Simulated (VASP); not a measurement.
Method: PBE GGA, VASP's PBE PAW potentials (set 64) (plane waves; VASP 6.6.1).

VASP ran on this input.

File KPOINTS:
```
Automatic
0
G
  1 1 1
```

**INCAR**
```
LCHARG  =  .FALSE.
MAGMOM  =  72*0.0139
PREC  =  Normal
NELECT  =  285.0
EDIFF  =  1E-6
SIGMA  =  0.05
NUPDOWN  =  1
ISMEAR  =  0
NELMIN  =  4
ENCUT  =  400   ! plane-wave cut-off (eV)
LORBIT  =  11   ! lm-projected
ISPIN  =  2
LWAVE  =  .TRUE.
ISYM  =  0
LASPH  =  .TRUE.
LREAL  =  Auto   ! projection in real space or not
SYSTEM  =  BC35Si36
GGA  =  PE   ! PBE
LHYPERFINE  =  .TRUE.
ALGO  =  Fast   ! Davidson, then RMM-DIIS
NELM  =  100   ! most electronic steps
```

**POSCAR**
```
BC35Si36
1
    4.6409808259    -8.0384148410     0.0000000000
    4.6409808259     8.0384148410     0.0000000000
    0.0000000000     0.0000000000    10.1276834097
Si C B
36 35 1
Direct
  0.0001606985   0.9995889553   0.0003020181
  0.9978508348   0.9998138802   0.4986467003
  0.2227296651   0.1108984168   0.7525203751
  0.1084046997   0.2202794934   0.2484528826
  0.0005425924   0.3336948647   0.0003890996
  0.9983153757   0.3304739443   0.4986149214
  0.2231561804   0.4446745042   0.7526113374
  0.1112219861   0.5557578158   0.2500520042
  0.0002882766   0.6667003133   0.0006156081
  0.0003028092   0.6664979301   0.4993637896
  0.2224027128   0.7775720151   0.7514658768
  0.1110345507   0.8879225593   0.2500370975
  0.3335894592   0.9999150872   0.0006137554
  0.3322635521   0.9979181853   0.4994932322
  0.5557226985   0.1112230699   0.7524271858
  0.4436074825   0.2199364391   0.2496928466
  0.3331769053   0.3328877603   0.0027146622
  0.3225270534   0.3269903207   0.4939448431
  0.5560754279   0.4444000461   0.7590173351
  0.4433994085   0.5558594132   0.2496979368
  0.3336291172   0.6666712052   0.0006126735
  0.3324782243   0.6668349272   0.4994772185
  0.5557348916   0.7774170778   0.7524338666
  0.4438350596   0.8882319848   0.2502496345
  0.6668309677   0.9999080529   0.0003149861
  0.6676591789   0.0001350558   0.4990150899
  0.8891445879   0.1110016319   0.7519005180
  0.7786514689   0.2206947101   0.2484669008
  0.6673897010   0.3331519180   0.0027788014
  0.6698955627   0.3269075299   0.4942230723
  0.8890008048   0.4446302603   0.7525823574
  0.7790422200   0.5558781874   0.2496844271
  0.6669880332   0.6669409514   0.0027464468
  0.6696802049   0.6751207387   0.4942143430
  0.8886222353   0.7769205112   0.7525564084
  0.7781883615   0.8902346389   0.2484121002
  0.9997995823   0.9996025347   0.8133545719
  0.9999387223   0.9994313960   0.3130079789
  0.2214420453   0.1092126263   0.5632198192
  0.1094326104   0.2210253222   0.0622803913
  0.0001608404   0.3330070551   0.8134480374
  0.0003414682   0.3332740762   0.3130450584
  0.2220468097   0.4447449945   0.5633068026
  0.1113326159   0.5555053868   0.0618510762
  0.0001055170   0.6664619552   0.8132397684
  0.0000148620   0.6662912423   0.3130498208
  0.2216814533   0.7770561068   0.5623660171
  0.1112112471   0.8887936007   0.0618339586
  0.3334169099   0.9996934217   0.8132127022
  0.3330803013   0.9993553977   0.3132338856
  0.5545766109   0.1089319074   0.5631243567
  0.4444954234   0.2216015619   0.0624034479
  0.3304146164   0.3313483954   0.8171720367
  0.3318390735   0.3320246879   0.3105606980
  0.4440583604   0.5553450414   0.0623914931
  0.3335219073   0.6665691786   0.8132434018
  0.3332627062   0.6664123556   0.3131813841
  0.5546512094   0.7785531913   0.5630823117
  0.4446813520   0.8887780202   0.0620224289
  0.6669204349   0.9999156559   0.8133753596
  0.6668140189   0.9998745656   0.3131817063
  0.8887140738   0.1106905990   0.5625201786
  0.7789310133   0.2213157231   0.0622556635
  0.6681679964   0.3316959332   0.8172647487
  0.6676783114   0.3322156931   0.3103201490
  0.8899998886   0.4447591835   0.5632825972
  0.7784050592   0.5557293136   0.0622586153
  0.6678474134   0.6689566490   0.8172419362
  0.6674230692   0.6680141386   0.3102499010
  0.8897145449   0.7777437821   0.5632082737
  0.7784781656   0.8901563902   0.0621721158
  0.5566427768   0.4447485212   0.5670979551
```

POTCAR, in this order: Si C B (PBE.64 set). Program: vasp_gam. Read from the step before: WAVECAR.

What VASP printed:

File OUTCAR:
```
 ion  position               nearest neighbor table
   1  0.000  1.000  0.000-  40 1.89  71 1.89  48 1.89  37 1.89   4 3.08  36 3.08   3 3.08  35 3.08
                            27 3.09  33 3.09   9 3.09  17 3.09  13 3.09  25 3.10  12 3.10   5 3.10
   2  0.998  1.000  0.499-  38 1.88  62 1.88  70 1.90  39 1.91  18 3.03  34 3.03  26 3.07   6 3.07
                            36 3.09   4 3.09  12 3.10  10 3.11  14 3.11  27 3.11  35 3.13   3 3.14
   3  0.223  0.111  0.753-  49 1.89  53 1.89  37 1.89  39 1.92  13 3.08   1 3.08  15 3.09  11 3.09
                            19 3.10   7 3.10  27 3.10  17 3.10  35 3.10  14 3.13   2 3.14  18 3.14
   4  0.108  0.220  0.248-  40 1.89  38 1.89  42 1.89  54 1.90  18 3.02  28 3.06  36 3.06  17 3.08
                             1 3.08   5 3.08   6 3.09   2 3.09  12 3.10   8 3.10  20 3.11  16 3.11
   5  0.001  0.334  0.000-  40 1.89  63 1.89  44 1.89  41 1.89   4 3.08  28 3.08  31 3.08   7 3.08
                            27 3.09  29 3.09  21 3.09  17 3.09   9 3.09   8 3.10  25 3.10   1 3.10
   6  0.998  0.330  0.499-  42 1.88  62 1.88  66 1.91  43 1.91  18 3.03  30 3.03   2 3.07  26 3.07
                            28 3.09   4 3.09   8 3.10  10 3.11  22 3.11  27 3.11  31 3.14   7 3.14
   7  0.223  0.445  0.753-  56 1.89  53 1.89  41 1.90  43 1.92  21 3.08   5 3.08  23 3.09  19 3.09
                            11 3.09   3 3.10  17 3.10  27 3.10  31 3.10  22 3.12   6 3.14  18 3.15
   8  0.111  0.556  0.250-  46 1.89  57 1.90  42 1.90  44 1.91  20 3.08  32 3.08  12 3.08  24 3.09
                            22 3.09  10 3.09   9 3.09  21 3.09   5 3.10  28 3.10   4 3.10   6 3.10
   9  0.000  0.667  0.001-  67 1.89  48 1.89  44 1.89  45 1.90  35 3.08  31 3.08  32 3.09  12 3.09
                             1 3.09  11 3.09   5 3.09   8 3.09  29 3.09  13 3.09  21 3.09  33 3.09
  10  0.000  0.666  0.499-  46 1.89  47 1.89  66 1.90  70 1.90  14 3.08  22 3.08  12 3.09   8 3.09
                            32 3.09   2 3.11   6 3.11  34 3.11  30 3.11  11 3.12  31 3.12  35 3.12
  11  0.222  0.778  0.751-  49 1.89  56 1.89  45 1.89  47 1.92   9 3.09  21 3.09  13 3.09   3 3.09
                            31 3.09   7 3.09  23 3.09  35 3.10  15 3.10  14 3.11  22 3.11  10 3.12
  12  0.111  0.888  0.250-  46 1.89  50 1.90  38 1.90  48 1.91  32 3.08   8 3.08  16 3.08  24 3.09
                             9 3.09  10 3.09  14 3.09  13 3.10   4 3.10   1 3.10  36 3.10   2 3.10
  13  0.334  1.000  0.001-  52 1.89  59 1.89  48 1.89  49 1.90  16 3.08   3 3.08  15 3.08  11 3.09
                            17 3.09  25 3.09   9 3.09  21 3.09   1 3.09  24 3.09  12 3.10  29 3.10
  14  0.332  0.998  0.499-  47 1.89  50 1.89  39 1.90  51 1.90  22 3.07  10 3.08  24 3.09  12 3.09
                            30 3.10  16 3.10  18 3.10  26 3.10  11 3.11   2 3.11   3 3.13  15 3.13
  15  0.556  0.111  0.752-  49 1.89  64 1.89  60 1.89  51 1.92  25 3.08  13 3.08   3 3.09  19 3.09
                            31 3.09  11 3.10  27 3.10  23 3.10  29 3.10  14 3.13  26 3.13  30 3.14
  16  0.444  0.220  0.250-  50 1.89  52 1.90  54 1.90  65 1.90  30 3.07  17 3.08  24 3.08  18 3.08
                            29 3.08  13 3.08  12 3.08  14 3.10  28 3.11   4 3.11  32 3.12  20 3.12
  17  0.333  0.333  0.003-  53 1.88  55 1.89  52 1.89  40 1.90  19 3.05   4 3.08  20 3.08  16 3.08
                             5 3.09   1 3.09  13 3.09  21 3.10   7 3.10   3 3.10  33 3.10  29 3.10
  18  0.323  0.327  0.494-  54 1.86  39 1.89  43 1.89  72 2.02   4 3.02   2 3.03   6 3.03  16 3.08
                            20 3.08  14 3.10  22 3.11   3 3.14   7 3.15
  19  0.556  0.444  0.759-  68 1.90  64 1.90  53 1.91  72 1.94  33 3.05  29 3.05  17 3.05  35 3.09
                            31 3.09  15 3.09   7 3.09  23 3.09   3 3.10
  20  0.443  0.556  0.250-  57 1.89  55 1.90  54 1.90  69 1.90  34 3.07  17 3.08  33 3.08   8 3.08
                            24 3.08  18 3.08  21 3.08  22 3.10  36 3.11   4 3.11  32 3.12  16 3.12
  21  0.334  0.667  0.001-  55 1.89  59 1.89  44 1.89  56 1.90   7 3.08  23 3.08  20 3.08  11 3.09
                             5 3.09  24 3.09  25 3.09  33 3.09  13 3.09   9 3.09   8 3.09  17 3.10
  22  0.332  0.667  0.499-  57 1.89  47 1.89  58 1.90  43 1.90  14 3.07  10 3.08  24 3.09   8 3.09
                            34 3.09  20 3.10  26 3.10  11 3.11  18 3.11   6 3.11   7 3.12  23 3.13
  23  0.556  0.777  0.752-  56 1.89  68 1.89  60 1.89  58 1.92  25 3.08  21 3.08   7 3.09  35 3.09
                            19 3.09  11 3.09  27 3.10  15 3.10  33 3.10  22 3.13  26 3.13  34 3.14
  24  0.444  0.888  0.250-  57 1.89  50 1.89  61 1.90  59 1.91  16 3.08  20 3.08   8 3.09  12 3.09
                            14 3.09  22 3.09  21 3.09  36 3.09  13 3.09  26 3.10  28 3.10  25 3.10
  25  0.667  1.000  0.000-  71 1.89  63 1.89  59 1.89  60 1.89  28 3.08  36 3.08  15 3.08  23 3.08
                            27 3.09  29 3.09  33 3.09  21 3.09  13 3.09   1 3.10   5 3.10  24 3.10
  26  0.668  0.000  0.499-  61 1.88  62 1.89  58 1.90  51 1.90  30 3.02  34 3.03   2 3.07   6 3.07
                            36 3.10  28 3.10  24 3.10  22 3.10  14 3.10  27 3.12  23 3.13  15 3.13
  27  0.889  0.111  0.752-  41 1.89  37 1.89  60 1.89  62 1.92  25 3.09   1 3.09   5 3.09  23 3.10
                            15 3.10   3 3.10  31 3.10  35 3.10   7 3.10   6 3.11   2 3.11  26 3.12
  28  0.779  0.221  0.248-  63 1.89  61 1.89  65 1.90  42 1.90  30 3.03   4 3.06  36 3.07  29 3.07
                            25 3.08   5 3.08   6 3.09  26 3.10  24 3.10   8 3.10  16 3.11  32 3.11
  29  0.667  0.333  0.003-  64 1.88  67 1.89  52 1.89  63 1.89  19 3.05  28 3.07  32 3.08  16 3.08
                             5 3.09  25 3.09   9 3.09  13 3.10  31 3.10  33 3.10  15 3.10  17 3.10
  30  0.670  0.327  0.494-  65 1.86  51 1.89  66 1.90  72 2.00  26 3.02  28 3.03   6 3.03  16 3.07
                            32 3.09  14 3.10  10 3.11  15 3.14
  31  0.889  0.445  0.753-  45 1.89  64 1.89  41 1.89  66 1.92   9 3.08   5 3.08  35 3.09  19 3.09
                            11 3.09  15 3.09  27 3.10  29 3.10   7 3.10  10 3.12   6 3.14
  32  0.779  0.556  0.250-  46 1.89  67 1.90  65 1.90  69 1.90  29 3.08  33 3.08  12 3.08   8 3.08
                            34 3.08  30 3.09   9 3.09  10 3.09  36 3.11  28 3.11  20 3.12  16 3.12
  33  0.667  0.667  0.003-  68 1.88  67 1.89  55 1.89  71 1.89  19 3.05  36 3.07  32 3.08  20 3.08
                             1 3.09  25 3.09  21 3.09   9 3.09  35 3.10  23 3.10  17 3.10  29 3.10
  34  0.670  0.675  0.494-  69 1.86  58 1.89  70 1.90  72 1.99  26 3.03   2 3.03  36 3.03  20 3.07
                            32 3.08  22 3.09  10 3.11  23 3.14
  35  0.889  0.777  0.753-  45 1.89  68 1.89  37 1.89  70 1.92   9 3.08   1 3.08  31 3.09  19 3.09
                            23 3.09  11 3.10  33 3.10  27 3.10   3 3.10  10 3.12   2 3.13
  36  0.778  0.890  0.248-  71 1.89  69 1.89  61 1.89  38 1.90  34 3.03   4 3.06  28 3.07  33 3.07
                            25 3.08   1 3.08   2 3.09  24 3.09  26 3.10  12 3.10  20 3.11  32 3.11
  37  1.000  1.000  0.813-  27 1.89  35 1.89   1 1.89   3 1.89
  38  1.000  0.999  0.313-   2 1.88   4 1.89  36 1.90  12 1.90
...
```

**OSZICAR**
```
       N       E                     dE             d eps       ncg     rms          rms(c)
DAV:   1    -0.545530525406E+03   -0.54553E+03   -0.47381E-05   808   0.121E-02    0.944E-03
RMM:   2    -0.545530522431E+03    0.29753E-05   -0.19219E-05   673   0.579E-03    0.846E-03
RMM:   3    -0.545530520330E+03    0.21016E-05   -0.34785E-06   552   0.327E-03    0.126E-03
RMM:   4    -0.545530520387E+03   -0.56978E-07   -0.67656E-07   494   0.144E-03
   1 F= -.54553052E+03 E0= -.54552186E+03  d E =-.173178E-01  mag=     1.0000
```

### OUTCAR
```
------------------------ aborting loop because EDIFF is reached ----------------------------------------
  FORCE on cell =-STRESS in cart. coord.  units (eV):
  Direction    XX          YY          ZZ          XY          YZ          ZX
  --------------------------------------------------------------------------------------
  Total      -17.8241294    -16.0869234    -22.1783409      2.6311599      0.0251631      0.0334937
  in kB      -37.7918895    -34.1085513    -47.0239747      5.5787579      0.0533525      0.0710155
  external PRESSURE =     -39.6414719 kB  Pullay stress =       0.0000000 kB
  volume of cell :      755.65
      direct lattice vectors                 reciprocal lattice vectors
     4.640980826 -8.038414841  0.000000000     0.107735847 -0.062201318  0.000000000
     4.640980826  8.038414841  0.000000000     0.107735847  0.062201318  0.000000000
     0.000000000  0.000000000 10.127683410     0.000000000  0.000000000  0.098739263
 POSITION                                       TOTAL-FORCE (eV/Angst)
 -----------------------------------------------------------------------------------
      4.63982      8.03382      0.00306         0.004396     -0.001323     -0.000778
      9.27112      0.01578      5.05014         0.011458     -0.005355      0.006178
      1.54836     -0.89895      7.62129         0.002148     -0.002365     -0.006641
      1.52542      0.89930      2.51625         0.010965      0.003660      0.002683
      1.55119      2.67802      0.00394        -0.003257      0.002672     -0.004895
      6.16689     -5.36839      5.04981        -0.013072      0.009692      0.005393
      3.09939      1.78066      7.62221        -0.008723      0.006947     -0.007295
      3.09544      3.57336      2.53245         0.006507     -0.003055      0.009047
      3.09548      5.35690      0.00623        -0.007881     -0.007129     -0.001555
      3.09461      5.35515      5.05740        -0.006157      0.000766      0.002262
      4.64086      4.46268      7.61061        -0.002254      0.004905      0.005847
      4.63614      6.24495      2.53230        -0.000917      0.001925      0.012122
      6.18877      5.35620      0.00622        -0.001762     -0.007228     -0.000780
      6.17335      5.35081      5.05871        -0.003993     -0.003231      0.005509
      3.09528     -3.57307      7.62034        -0.004516     -0.001108     -0.000601
      3.07949     -1.79796      2.52881        -0.006677      0.004295     -0.002211
      3.09119     -0.00232      0.02749         0.004415      0.006228      0.000834
      3.01440      0.03588      5.00252         0.001831      0.014545      0.003559
      4.64319     -0.89769      7.68709         0.014907      0.000278     -0.006525
      4.63754      0.90400      2.52886         0.011500      0.007731      0.001408
      4.64237      2.67713      0.00620        -0.005935      0.000455      0.006370
      4.63779      2.68770      5.05855        -0.003801     -0.000716     -0.000880
      6.18713      1.78197      7.62041        -0.002216     -0.000585     -0.005003
      6.18210      3.57225      2.53445        -0.006750     -0.001128      0.000089
      7.73530      2.67741      0.00319         0.003149      0.001238     -0.006742
      3.09922     -5.36584      5.05387        -0.003566      0.001526     -0.001096
      4.64166     -6.25504      7.61501         0.000135     -0.006327     -0.006262
      4.63795     -4.48509      2.51639        -0.013549      0.009973      0.011168
      4.64349     -2.68674      0.02814        -0.002256     -0.005345     -0.007525
      4.62614     -2.75708      5.00533        -0.017030     -0.003322     -0.009381
      6.18936     -3.57203      7.62192         0.006229      0.006049      0.000968
      6.19534     -1.79389      2.52872         0.000013      0.002422      0.016628
      6.19074     -0.00038      0.02782         0.006361     -0.001769     -0.005890
      6.24120      0.04373      5.00525         0.005841      0.010200      0.004083
      7.72975     -0.89790      7.62165         0.012044     -0.005016     -0.006005
      7.74312      0.90067      2.51584         0.006686      0.001058      0.011720
      9.27919     -0.00158      8.23740         0.005718      0.000776     -0.007020
      9.27904     -0.00408      3.17005         0.002316      0.000316      0.004137
      1.53456     -0.90215      5.70411         0.005658     -0.003427      0.001600
      1.53365      0.89703      0.63076         0.013736     -0.007484      0.003098
      1.54623      2.67556      8.23834        -0.000970      0.004837     -0.016084
      1.54830      2.67625      3.17042        -0.001081     -0.000831      0.000751
      3.09457      1.79014      5.70499         0.006614      0.007396     -0.002372
      3.09478      3.57044      0.62641        -0.003214      0.002537      0.007914
      3.09353      5.35645      8.23623        -0.002408      0.000146     -0.001035
      3.09231      5.35581      3.17047        -0.003057      0.006453      0.006678
      4.63512      4.46433      5.69546        -0.006897     -0.000141      0.004300
      4.64100      6.25053      0.62623         0.001102     -0.013737      0.010957
      6.18694      5.35581      8.23596         0.003186     -0.004264     -0.007346
      6.18381      5.35580      3.17233         0.015238     -0.007192     -0.004173
      3.07933     -3.58228      5.70315        -0.011768     -0.011347     -0.002622
      3.09134     -1.79171      0.63200         0.000326      0.006302     -0.003214
      3.07123      0.00751      8.27606         0.011837      0.004465     -0.013334
      3.08098      0.00149      3.14526         0.015802     -0.000699      0.001071
      4.63821      0.89457      0.63188         0.015215     -0.012938     -0.005302
      4.64140      2.67717      8.23627        -0.005898     -0.006492     -0.008673
      4.63947      2.67800      3.17180        -0.000815     -0.005837      0.008100
      6.18738      1.79982      5.70272        -0.001052      0.003663      0.004319
      6.18856      3.56983      0.62814         0.001837      0.003098     -0.007088
      7.73575      2.67675      8.23761        -0.007899     -0.001229     -0.010382
      7.73507      2.67728      3.17181        -0.013416     -0.001727     -0.003405
      4.63822     -6.25408      5.69703        -0.000848      0.000341      0.002283
      4.64213     -4.48234      0.63051        -0.006971      0.010294     -0.004818
      4.64035     -2.70470      8.27700        -0.011833     -0.003333     -0.012838
      4.64049     -2.69659      3.14282        -0.015061      0.002504      0.006594
      6.19459     -3.57903      5.70475        -0.011907     -0.004386      0.000681
      6.19169     -1.78996      0.63054        -0.014132     -0.003777      0.012741
      6.20408      0.00892      8.27677         0.000212      0.007702     -0.003113
      6.19774      0.00475      3.14211        -0.006672      0.004280     -0.002644
      7.73864     -0.90007      5.70400         0.012537     -0.004919      0.004126
      7.74410      0.89772      0.62966         0.002520     -0.007872      0.000714
      4.64744     -0.89945      5.74339         0.017768     -0.005042      0.009600
 -----------------------------------------------------------------------------------
    total drift:                               -0.004829      0.053357      0.193361
  FREE ENERGIE OF THE ION-ELECTRON SYSTEM (eV)
  ---------------------------------------------------
  free  energy   TOTEN  =      -545.5305203866 eV

  energy  without entropy=     -545.5132025912  energy(sigma->0) =     -545.52186149

 total charge

# of ion       s       p       d       tot
------------------------------------------
    1        0.692   0.965   0.000   1.658
    2        0.698   0.957   0.000   1.655
    3        0.695   0.960   0.000   1.655
    4        0.698   0.961   0.000   1.659
    5        0.692   0.965   0.000   1.658
    6        0.698   0.956   0.000   1.654
    7        0.695   0.960   0.000   1.655
    8        0.695   0.958   0.000   1.652
    9        0.691   0.963   0.000   1.655
   10        0.693   0.964   0.000   1.657
   11        0.694   0.959   0.000   1.653
   12        0.695   0.958   0.000   1.652
...
```
(Selected blocks of OUTCAR.)

At this cut-off the stress carries a Pulay error, which pulls relaxed volumes low. The cell is charged, with a uniform compensating background.  The supercell is sampled at Γ alone, which is coarse: total energies, pressure and levels can be off, energies of defects by several tenths of an eV.

The cell is a supercell with a defect, built from SiC (4h): B_C, charge +2. Boron on a carbon site is an acceptor, so this charge takes electrons out of the host's valence band: the run describes holes spread over the cell, not a stable charge state of the defect.
